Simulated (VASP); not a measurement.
# Ge4I in VASP: further runs, part 2 of 2

VASP 6.6.1.

## Step 3: Work function, PBE

INCAR reads:

```
SYSTEM = Ge4I
ALGO = Normal
DIPOL = 0.5 0.5 0.500
EDIFF = 1E-6
ENCUT = 520
GGA = PE
IDIPOL = 3
ISIF = 2
ISMEAR = 0
KPAR = 4
LASPH = .TRUE.
LCHARG = .TRUE.
LDIPOL = .TRUE.
LREAL = .FALSE.
LVACPOTAV = .TRUE.
LVHAR = .TRUE.
LWAVE = .FALSE.
NELM = 100
PREC = Accurate
SIGMA = 0.03
```

KPOINTS reads:

```
k-points
0
G
  7 7 1
  0 0 0
```

POSCAR reads:

```
Ge4I                                    
1.0
    4.0163665000      0.0000000000      0.0000000000
   -2.0081833000      3.4782754000      0.0000000000
    0.0000000000      0.0000000000     29.7579000000
  Ge              I             
     8     2
Direct
     0.0000000000000000    1.0000000000000000    0.3180217110137299
     0.6666669999999968    0.3333330000000032    0.3457295571399830
     0.6666669999999968    0.3333330000000032    0.4294551068603757
     0.3333330000000032    0.6666669999999968    0.4581487058854835
     0.3333330000000032    0.6666669999999968    0.5418512941145165
     0.0000000000000000    0.0000000000000000    0.5705448931396242
     0.0000000000000000    0.0000000000000000    0.6542704428600172
     0.6666669999999968    0.3333330000000032    0.6819782889862700
     0.6666669999999968    0.3333330000000032    0.7675662649533880
     0.0000000000000000    0.0000000000000000    0.2324337350466121
```

Potentials or basis: VASP PAW PBE potentials, release 64 (Ge_d, I).

On the command line:

```bash
$ cat potpaw_PBE.64/Ge_d/POTCAR potpaw_PBE.64/I/POTCAR > POTCAR
$ mpirun -np 4 vasp_std > vasp.out
```

OUTCAR:

```text
SYSTEM = Ge4I
   EDIFF = 1E-6
   ENCUT = 520
   GGA = PE
   ISIF = 2
   ISMEAR = 0
   LASPH = .TRUE.
   LREAL = .FALSE.
   NELM = 100
   PREC = Accurate

 ion  position               nearest neighbor table
   1  0.000  0.000  0.318-   2 2.46   2 2.46   2 2.46  10 2.55
   2  0.667  0.333  0.346-   1 2.46   1 2.46   1 2.46   3 2.49
   3  0.667  0.333  0.429-   4 2.47   4 2.47   4 2.47   2 2.49
   4  0.333  0.667  0.458-   3 2.47   3 2.47   3 2.47   5 2.49
   5  0.333  0.667  0.542-   6 2.47   6 2.47   6 2.47   4 2.49
   6  0.000  0.000  0.571-   5 2.47   5 2.47   5 2.47   7 2.49
   7  0.000  0.000  0.654-   8 2.46   8 2.46   8 2.46   6 2.49
   8  0.667  0.333  0.682-   7 2.46   7 2.46   7 2.46   9 2.55
   9  0.667  0.333  0.768-   8 2.55
  10  0.000  0.000  0.232-   1 2.55

  LATTYP: Found a hexagonal cell.
 ALAT       =     4.0163665000
 C/A-ratio  =     7.4091594978

  Lattice vectors:

 A1 = (   4.0163665000,   0.0000000000,   0.0000000000)
 A2 = (  -2.0081833000,   3.4782754000,   0.0000000000)
 A3 = (   0.0000000000,   0.0000000000,  29.7579000000)

Analysis of symmetry for initial positions (statically):
=====================================================================
 Subroutine PRICEL returns:
 Original cell was already a primitive cell.

 Routine SETGRP: Setting up the symmetry group for a
 hexagonal supercell.

 Subroutine GETGRP returns: Found 12 space group operations
 (whereof  6 operations were pure point group operations)
 out of a pool of 24 trial point group operations.

The static configuration has the point symmetry C_3v.
 The point group associated with its full space group is D_3d.

Analysis of symmetry for dynamics (positions and initial velocities):
=====================================================================
 Subroutine PRICEL returns:
[... 140 lines left out ...]
 non-spin polarized calculation
 Gauss-broadening in eV      SIGMA  =   0.03
  energy-cutoff  :      520.00
  volume of cell :      415.72
 maximum number of plane-waves:     11235
 NGX is ok and might be reduce to    30
   NGX = 15   NGY = 15   NGZ =111

 dipolmoment           0.000000      0.000000      0.000000 electrons x Angstroem

 number of electron     126.0000088 magnetization

 dipolmoment           0.000000      0.000000     -0.000000 electrons x Angstroem

 Free energy of the ion-electron system (eV)
  ---------------------------------------------------
  ext. energy  EPLUGINS =         0.00000000
  ---------------------------------------------------
  free energy    TOTEN  =       -39.45591097 eV

  energy without entropy =      -39.45522012  energy(sigma->0) =      -39.45556554

 E-fermi :   1.2088     XC(G=0):  -6.3116

 val. band max:        1.2087777266   @ k =   0.0000   0.0000   0.0000
 cond. band min:       1.2087902361   @ k =   0.0000   0.0000   0.0000
 fundamental gap:      0.0000125096
 Fermi energy:         1.2087839814

 k-point     1 :       0.0000    0.0000    0.0000
  band No.  band energies     occupation
      1     -23.8986      2.00000
      2     -23.8986      2.00000
      3     -23.8986      2.00000
      4     -23.8986      2.00000
      5     -23.8840      2.00000
      6     -23.8839      2.00000
[... 613 lines left out ...]
     74       6.3351      0.00000
     75       6.4154      0.00000

------------------------ aborting loop because EDIFF is reached ----------------------------------------

  FORCE on cell =-STRESS in cart. coord.  units (eV):
  Direction    XX          YY          ZZ          XY          YZ          ZX
  --------------------------------------------------------------------------------------
  -------------------------------------------------------------------------------------
  Total        5.6437958      5.6437957     -0.0521660     -0.0000001      0.0000000      0.0000000
  in kB       21.7511535     21.7511533     -0.2010475     -0.0000003      0.0000000      0.0000000
  external PRESSURE =      14.4337531 kB  Pullay stress =       0.0000000 kB

 VOLUME and BASIS-vectors are now :
 -----------------------------------------------------------------------------
  energy-cutoff  :      520.00
  volume of cell :      415.72
      direct lattice vectors                 reciprocal lattice vectors
     4.016366500  0.000000000  0.000000000     0.248981262  0.143749403  0.000000000
    -2.008183300  3.478275400  0.000000000     0.000000000  0.287498799  0.000000000
     0.000000000  0.000000000 29.757900000     0.000000000  0.000000000  0.033604522

 POSITION                                       TOTAL-FORCE (eV/Angst)
 -----------------------------------------------------------------------------------
      0.00000      0.00000      9.46366         0.000000     -0.000000     -0.002104
      2.00819      1.15942     10.28819         0.000000      0.000000      0.001724
      2.00819      1.15942     12.77968         0.000000     -0.000000      0.004130
     -0.00000      2.31885     13.63354         0.000000     -0.000000      0.003864
     -0.00000      2.31885     16.12436        -0.000000      0.000000     -0.003864
      0.00000      0.00000     16.97822        -0.000000      0.000000     -0.004130
      0.00000      0.00000     19.46971        -0.000000     -0.000000     -0.001724
      2.00819      1.15942     20.29424        -0.000000      0.000000      0.002104
      2.00819      1.15942     22.84116         0.000000     -0.000000      0.000305
      0.00000      0.00000      6.91674        -0.000000      0.000000     -0.000305
 -----------------------------------------------------------------------------------
    total drift:                               -0.002165      0.001250      0.001530

  FREE ENERGIE OF THE ION-ELECTRON SYSTEM (eV)
  ---------------------------------------------------
  free  energy   TOTEN  =       -39.4559109654 eV

  energy  without entropy=      -39.4552201211  energy(sigma->0) =      -39.45556554

 vacuum level on the upper side and lower side of the slab         5.851         5.851
```

Run time: 4.9 min. Hardware: 4 MPI ranks of Intel Xeon Platinum 8375C at 2.90GHz (Ice Lake), shared host; peak memory 0.56 GiB.

What came out:

```yaml
Free_energy: -39.4559 eV
Largest_force: 0.004 eV/Å
Band_gap_on_the_k_mesh: none (metal or under the smearing width)
Work_function_of_the_upper_face: 4.64 eV
Work_function_of_the_lower_face: 4.64 eV
```

Forces in eV/Å, atoms in the order of the input:
```
Ge   0.000  0.000 -0.002
Ge   0.000  0.000  0.002
Ge   0.000  0.000  0.004
Ge   0.000  0.000  0.004
Ge   0.000  0.000 -0.004
Ge   0.000  0.000 -0.004
Ge   0.000  0.000 -0.002
Ge   0.000  0.000  0.002
I    0.000  0.000  0.000
I    0.000  0.000  0.000
```
